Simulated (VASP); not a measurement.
G0W0@PBE gap of GaN (wurtzite) on a 4×4×2 Γ-centred mesh, against NBANDS, at ENCUTGW = 200 and NOMEGA = 64; VASP with its GW potentials, 500 eV. The gap is the smallest on this mesh. Fit it as a straight line in 1/NBANDS.

| NBANDS | gap (eV) |
|---|---|
| 192 | 3.035 |
| 288 | 3.054 |
| 448 | 3.064 |
| 640 | 3.064 |

Task: Fit the rows as the text says and predict the value at 896.

Result: The intercept is 3.080 eV. The line misses the rows by up to 0.003 and gives 3.071 at 896. The run gave 3.064, -0.007 from the line. At these settings the gap has levelled off at 3.064 eV from 448 bands on, so the intercept overshoots the limit in NBANDS.

Left out are failed runs, those that VASP or the mesh makes unfit, and the lowest settings.

The compound is GaN in the wurtzite structure. The cell was not relaxed at this level.
